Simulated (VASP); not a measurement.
# The low-index faces of Sc, part 2 of 5

How do surface energy, work function and relaxation of Sc depend on the face?

VASP 6.6.1; PBE; plane waves and PAW (Sc_sv).

So far. Step 3 (The bulk reference, job self-consistent run, k-mesh …): The run ends at a pressure of -0.42 GPa.

**4. Surface relaxation, 8 atoms, face Sc(0001)**

System of this step: Sc(0001). The cell holds 8 atoms: 8 Sc. Cell: a = 3.320 Å, b = 3.320 Å, c = 33.056 Å, α = 90.0°, β = 90.0°, γ = 60.0°. It derives from Sc. 8 layers of hcp Sc, cut at this functional's lattice. Vacuum lies along c.

All atoms relax at the fixed cell.

File INCAR:

```
SYSTEM = Sc
PREC = Normal
ENCUT = 320
EDIFF = 1E-05
NELM = 120
ISMEAR = 1
SIGMA = 0.15
LREAL = .FALSE.
ALGO = Fast
GGA = PE
NBANDS = 54
LASPH = .TRUE.
LORBIT = 11
LWAVE = .FALSE.
LCHARG = .FALSE.
KPAR = 4
IBRION = 2
NSW = 40
ISIF = 2
EDIFFG = -0.03
POTIM = 0.4
MAXMIX = 40
```

File POSCAR:

```
Sc
1.0
    3.3202087953      0.0000000000      0.0000000000
    1.6601043976      2.8753851626      0.0000000000
    0.0000000000      0.0000000000     33.0559992011
Sc
8
Direct
    0.6666666700      0.6666666700      0.2268877100
    0.0000000000      0.0000000000      0.3049197900
    0.6666666700      0.6666666700      0.3829518800
    0.0000000000      0.0000000000      0.4609839600
    0.6666666700      0.6666666700      0.5390160400
    0.0000000000      0.0000000000      0.6170481200
    0.6666666700      0.6666666700      0.6950802100
    0.0000000000      0.0000000000      0.7731122900
```

File KPOINTS:

```
Automatic mesh
0
Gamma
12 12 1
0 0 0
```

Potentials, in the order of the species: Sc_sv (PBE family, release 64).

Launch:

```bash
mpirun -np 4 vasp_std
```

Output:

```text
[banner, memory and clock lines left out]
running    4 mpi-ranks, on    1 nodes
 distrk:  each k-point on    1 cores,    4 groups
 distr:  one band on    1 cores,    1 groups

 POSCAR found type information on POSCAR Sc
 POSCAR found :  1 types and       8 ions
 LDA part: xc-table for (Slater+PW92), standard interpolation
 POSCAR, INCAR and KPOINTS ok, starting setup
 FFT: planning ... GRIDC
 FFT: planning ... GRID_SOFT
 FFT: planning ... GRID
 WAVECAR not read
 entering main loop
       N       E                     dE             d eps       ncg     rms          rms(c)
DAV:   1     0.156052816487E+04    0.15605E+04   -0.34125E+04  2564   0.110E+03
DAV:   2     0.694124997461E+02   -0.14911E+04   -0.14750E+04  2764   0.693E+02
DAV:   3    -0.490335219932E+02   -0.11845E+03   -0.11422E+03  3396   0.254E+02
DAV:   4    -0.562323897641E+02   -0.71989E+01   -0.69465E+01  3408   0.535E+01
DAV:   5    -0.565970669881E+02   -0.36468E+00   -0.35786E+00  3376   0.114E+01    0.159E+01
RMM:   6    -0.996314170708E+02   -0.43034E+02   -0.10836E+02  2630   0.478E+01    0.155E+01
RMM:   7    -0.534027241004E+02    0.46229E+02   -0.94806E+00  2201   0.304E+01    0.958E+00
RMM:   8    -0.492750368517E+02    0.41277E+01   -0.10022E+01  2490   0.159E+01    0.506E+00
RMM:   9    -0.491142049570E+02    0.16083E+00   -0.43069E+00  2498   0.102E+01    0.399E+00
RMM:  10    -0.492178567427E+02   -0.10365E+00   -0.29531E+00  2645   0.721E+00    0.458E+00
RMM:  11    -0.491706673157E+02    0.47189E-01   -0.97223E-01  2727   0.418E+00    0.460E+00
RMM:  12    -0.485589407449E+02    0.61173E+00   -0.53654E-01  2556   0.328E+00    0.207E+00
RMM:  13    -0.484684302831E+02    0.90510E-01   -0.28127E-01  2701   0.152E+00    0.954E-01
RMM:  14    -0.484506164681E+02    0.17814E-01   -0.11356E-01  2776   0.104E+00    0.282E-01
RMM:  15    -0.484558003415E+02   -0.51839E-02   -0.76766E-02  3119   0.502E-01    0.201E-01
RMM:  16    -0.484588705672E+02   -0.30702E-02   -0.32850E-02  2929   0.327E-01    0.173E-01
RMM:  17    -0.484650760792E+02   -0.62055E-02   -0.28392E-02  2704   0.412E-01    0.392E-01
RMM:  18    -0.484617341804E+02    0.33419E-02   -0.12693E-02  2652   0.254E-01    0.490E-02
RMM:  19    -0.484625538132E+02   -0.81963E-03   -0.10318E-02  2141   0.125E-01    0.405E-02
RMM:  20    -0.484629368711E+02   -0.38306E-03   -0.52814E-03  2022   0.118E-01    0.173E-02
RMM:  21    -0.484634150576E+02   -0.47819E-03   -0.46277E-03  1984   0.713E-02    0.179E-02
RMM:  22    -0.484636668246E+02   -0.25177E-03   -0.25394E-03  2003   0.587E-02    0.661E-03
RMM:  23    -0.484639411511E+02   -0.27433E-03   -0.23000E-03  1886   0.465E-02    0.788E-03
RMM:  24    -0.484641275387E+02   -0.18639E-03   -0.15305E-03  1778   0.343E-02    0.144E-02
RMM:  25    -0.484642773136E+02   -0.14977E-03   -0.13083E-03  1640   0.280E-02    0.139E-02
RMM:  26    -0.484643922045E+02   -0.11489E-03   -0.89934E-04  1577   0.269E-02    0.956E-03
RMM:  27    -0.484645131328E+02   -0.12093E-03   -0.75526E-04  1644   0.249E-02    0.278E-03
RMM:  28    -0.484645803061E+02   -0.67173E-04   -0.55086E-04  1540   0.206E-02    0.374E-03
RMM:  29    -0.484646268327E+02   -0.46527E-04   -0.44227E-04  1461   0.169E-02    0.278E-03
RMM:  30    -0.484646628669E+02   -0.36034E-04   -0.34749E-04  1218   0.148E-02    0.276E-03
RMM:  31    -0.484646948337E+02   -0.31967E-04   -0.29539E-04  1054   0.129E-02    0.325E-03
RMM:  32    -0.484647175336E+02   -0.22700E-04   -0.21958E-04   991   0.121E-02    0.312E-03
RMM:  33    -0.484647372347E+02   -0.19701E-04   -0.19211E-04   924   0.115E-02    0.605E-03
RMM:  34    -0.484647565166E+02   -0.19282E-04   -0.13700E-04  1334   0.127E-02    0.250E-03
RMM:  35    -0.484647694721E+02   -0.12956E-04   -0.11941E-04  1277   0.114E-02    0.359E-03
RMM:  36    -0.484647773434E+02   -0.78713E-05   -0.81151E-05   898   0.985E-03
   1 F= -.48464777E+02 E0= -.48457901E+02  d E =-.484648E+02
 curvature:   0.00 expect dE= 0.000E+00 dE for cont linesearch  0.000E+00
 trial: gam= 0.00000 g(F)=  0.414E-02 g(S)=  0.000E+00 ort = 0.000E+00 (trialstep = 0.100E+01)
 search vector abs. value=  0.414E-02
 bond charge predicted
       N       E                     dE             d eps       ncg     rms          rms(c)
DAV:   1    -0.484645864538E+02    0.18302E-03   -0.90439E-01  2866   0.126E+01    0.176E-01
RMM:   2    -0.484714110233E+02   -0.68246E-02   -0.43147E-02  2828   0.147E+00    0.370E-01
RMM:   3    -0.484700111643E+02    0.13999E-02   -0.80262E-03  2718   0.611E-01    0.223E-01
RMM:   4    -0.484686140952E+02    0.13971E-02   -0.12751E-03  2423   0.251E-01    0.975E-02
RMM:   5    -0.484684829881E+02    0.13111E-03   -0.67236E-04  2118   0.128E-01    0.707E-02
RMM:   6    -0.484684566022E+02    0.26386E-04   -0.54581E-04  2081   0.973E-02    0.519E-02
RMM:   7    -0.484685052978E+02   -0.48696E-04   -0.16127E-04  1950   0.485E-02    0.642E-02
RMM:   8    -0.484684222500E+02    0.83048E-04   -0.23362E-05  1434   0.407E-02    0.459E-02
RMM:   9    -0.484683912723E+02    0.30978E-04   -0.87257E-05  1878   0.406E-02    0.176E-02
RMM:  10    -0.484684024068E+02   -0.11134E-04   -0.36739E-05  1549   0.257E-02    0.139E-02
RMM:  11    -0.484684055046E+02   -0.30978E-05   -0.42888E-06  1229   0.197E-02
   2 F= -.48468406E+02 E0= -.48461992E+02  d E =-.362816E-02
[...]
3 F= -.48474694E+02 E0= -.48468158E+02  d E =-.991628E-02
[...]
4 F= -.48475072E+02 E0= -.48468500E+02  d E =-.102951E-01
[...]
5 F= -.48475070E+02 E0= -.48468497E+02  d E =-.102930E-01
[...]
6 F= -.48475578E+02 E0= -.48468942E+02  d E =-.507270E-03
 trial-energy change:   -0.000507  1 .order   -0.000451   -0.000551   -0.000351
 step:   2.6343(harm=  4.8504)  dis= 0.00517  next Energy=   -48.475672 (dE=-0.601E-03)
 bond charge predicted
       N       E                     dE             d eps       ncg     rms          rms(c)
DAV:   1    -0.484755433550E+02    0.33059E-04   -0.50755E-02  2708   0.306E+00    0.557E-02
RMM:   2    -0.484757219622E+02   -0.17861E-03   -0.20206E-03  2711   0.286E-01    0.391E-02
RMM:   3    -0.484757252329E+02   -0.32706E-05   -0.17684E-04  2272   0.100E-01    0.305E-02
RMM:   4    -0.484757316914E+02   -0.64586E-05   -0.21490E-05  1335   0.450E-02
   7 F= -.48475732E+02 E0= -.48469115E+02  d E =-.661298E-03
 curvature:  -1.19 expect dE=-0.597E-04 dE for cont linesearch -0.543E-04
 trial: gam=-0.21987 g(F)=  0.500E-04 g(S)=  0.000E+00 ort = 0.120E-03 (trialstep = 0.193E+01)
 search vector abs. value=  0.125E-04
 reached required accuracy - stopping structural energy minimisation
```

Wall time 98 s (4 MPI ranks of AMD EPYC 9R45, shared host); peak memory 0.97 GiB; 5.8 min of CPU time.

From OUTCAR (step 4):

```text
  LATTYP: Found a hexagonal cell.
 ALAT       =     3.3202087953
 C/A-ratio  =     9.9560001311

 Subroutine GETGRP returns: Found 12 space group operations
 (whereof  6 operations were pure point group operations)

The static configuration has the point symmetry C_3v.
 The point group associated with its full space group is D_3d.

 Found     19 irreducible k-points:

   k-points           NKPTS =     19   k-points in BZ     NKDIM =     19   number of bands    NBANDS=     54

   dimension x,y,z NGX =    16 NGY =   16 NGZ =  150
   dimension x,y,z NGXF=    32 NGYF=   32 NGZF=  300

   ENCUT  =  320.0 eV  23.52 Ry    4.85 a.u.   4.84  4.84 48.21*2*pi/ulx,y,z

   NELECT =      88.0000    total number of electrons

 E-fermi :   1.1244

 k-point     1 :       0.0000    0.0000    0.0000
  band No.  band energies     occupation
    ...
     36      -2.7955      2.00000
     37      -2.1883      2.00000
     38      -1.5399      2.00000
     39      -0.9800      2.00000
     40      -0.6222      2.00000
     41       1.1719      0.49277
     42       1.1739      0.47435
     43       1.7169     -0.00000
     44       1.7177     -0.00000
     45       1.9096     -0.00000
    ...

 k-point     2 :       0.0833    0.0000    0.0000
  band No.  band energies     occupation
    ...
     36      -2.6560      2.00000
     37      -2.0543      2.00000
     38      -1.4107      2.00000
     39      -0.8523      2.00000
     40      -0.4960      2.00000
     41       1.1966      0.28107
     42       1.1994      0.26025
     43       1.5863     -0.00012
     44       1.5994     -0.00007
     45       1.8132     -0.00000
    ...

  Total       -1.3951629     -1.3951629     -0.9276205      0.0000000      0.0000000      0.0000000
  in kB       -7.0831067     -7.0831067     -4.7094393      0.0000000      0.0000000      0.0000000
  external PRESSURE =      -6.2918843 kB  Pullay stress =       0.0000000 kB

  energy-cutoff  :      320.00
  volume of cell :      315.58
      direct lattice vectors                 reciprocal lattice vectors
     3.320208795  0.000000000  0.000000000     0.301185878 -0.173889748  0.000000000
     1.660104398  2.875385163  0.000000000     0.000000000  0.347779495  0.000000000
     0.000000000  0.000000000 33.055999201     0.000000000  0.000000000  0.030251695

 POSITION                                       TOTAL-FORCE (eV/Angst)
 -----------------------------------------------------------------------------------
      3.32021      1.91692      7.53023         0.000000      0.000000      0.016690
      0.00000      0.00000     10.04619        -0.000000     -0.000000     -0.001054
      3.32021      1.91692     12.65894         0.000000      0.000000     -0.019036
      0.00000      0.00000     15.24223        -0.000000     -0.000000     -0.002371
      3.32021      1.91692     17.81377         0.000000      0.000000      0.002371
      0.00000      0.00000     20.39706        -0.000000     -0.000000      0.019036
      3.32021      1.91692     23.00981         0.000000      0.000000      0.001054
      0.00000      0.00000     25.52577        -0.000000     -0.000000     -0.016690
 -----------------------------------------------------------------------------------
    total drift:                               -0.000073     -0.000042      0.000195

  FREE ENERGIE OF THE ION-ELECTRON SYSTEM (eV)
  ---------------------------------------------------
  free  energy   TOTEN  =       -48.4757316914 eV

  energy  without entropy=      -48.4558813909  energy(sigma->0) =      -48.46911492

 total charge
# of ion       s       p       d       tot
------------------------------------------
    1        2.284   6.062   1.010   9.356
    2        2.272   6.110   0.995   9.376
    3        2.274   6.101   0.996   9.371
    4        2.275   6.103   1.002   9.380
    5        2.275   6.103   1.002   9.380
    6        2.274   6.101   0.996   9.371
    7        2.272   6.110   0.995   9.376
    8        2.284   6.062   1.010   9.356
--------------------------------------------------
tot         18.208  48.753   8.005  74.967

[... 1 part as in an earlier step ...]

[... 7 further parts left out ...]
```

CONTCAR:

```
Sc
   1.00000000000000
     3.3202087953000001    0.0000000000000000    0.0000000000000000
     1.6601043976000001    2.8753851626000002    0.0000000000000000
     0.0000000000000000    0.0000000000000000   33.0559992011000006
  Sc
     8
Direct
     0.6666666699999979    0.6666666699999979    0.2278023060565290
     0.0000000000000000    0.0000000000000000    0.3039143996845919
     0.6666666699999979    0.6666666699999979    0.3829544582594808
     0.0000000000000000    0.0000000000000000    0.4611031756137343
     0.6666666699999979    0.6666666699999979    0.5388968243862658
     0.0000000000000000    0.0000000000000000    0.6170455417405192
     0.6666666699999979    0.6666666699999979    0.6960856003154081
     0.0000000000000000    0.0000000000000000    0.7721976939434709
```

The run keeps the 12 symmetry operations of its start, so it cannot find a distortion of lower symmetry.

Step by step:

```
step  energy less that of the first step (eV)  largest force (eV/Å)
   1                                   0.0000                0.1794
   2                                  -0.0036                0.1377
   3                                  -0.0099                0.0528
   4                                  -0.0103                0.0554
   5                                  -0.0103                0.0513
   6                                  -0.0108                0.0334
   7                                  -0.0110                0.0190
```

The atoms that moved most (Å):

| atom | dx | dy | dz | length |
| --- | --- | --- | --- | --- |
| Sc2 | 0.000 | 0.000 | -0.033 | 0.033 |
| Sc7 | 0.000 | 0.000 | 0.033 | 0.033 |
| Sc1 | 0.000 | 0.000 | 0.030 | 0.030 |
| Sc8 | 0.000 | 0.000 | -0.030 | 0.030 |

Final coordinates:

```cif
data_structure
_symmetry_space_group_name_H-M 'P 1'
_symmetry_Int_Tables_number 1
_cell_length_a 3.3202
_cell_length_b 3.3202
_cell_length_c 33.0560
_cell_angle_alpha 90.000
_cell_angle_beta 90.000
_cell_angle_gamma 60.000
_cell_volume 315.58
loop_
_atom_site_label
_atom_site_type_symbol
_atom_site_fract_x
_atom_site_fract_y
_atom_site_fract_z
_atom_site_occupancy
Sc1 Sc 0.66667 0.66667 0.22780 1
Sc2 Sc 0.00000 0.00000 0.30391 1
Sc3 Sc 0.66667 0.66667 0.38295 1
Sc4 Sc 0.00000 0.00000 0.46110 1
Sc5 Sc 0.66667 0.66667 0.53890 1
Sc6 Sc 0.00000 0.00000 0.61705 1
Sc7 Sc 0.66667 0.66667 0.69609 1
Sc8 Sc 0.00000 0.00000 0.77220 1
```

This step gave:

| Item | Value |
| --- | --- |
| electronic cycles | 74 |
| electrons | 88 |
| free energy (TOTEN) | -48.48 eV |
| energy at zero smearing | -48.47 eV |
| Fermi energy | 1.124 eV |

The run ended after 7 ionic steps, 0.011 eV below its first step, once the forces on the free atoms met EDIFFG = -0.03.

[end of part 2 of 5]

[Lines on the potential files, build, host, timing and source positions are cut from VASP's logs without a mark.]

[Logs are printed without paths, hosts, clocks, repeated set-up lines and the standing remarks that a program may print on its own settings, such as how far it seeks lower states.]

[Hosts, paths, dates, database ids (printed as entryN), source tags and the programs' standing remarks are cut or masked in the printed files.]

[Runs that stopped without an error message from VASP are left out.]

[In band tables of VASP the shares of atoms and orbitals are scaled to a sum of 1 inside the atoms' spheres.]
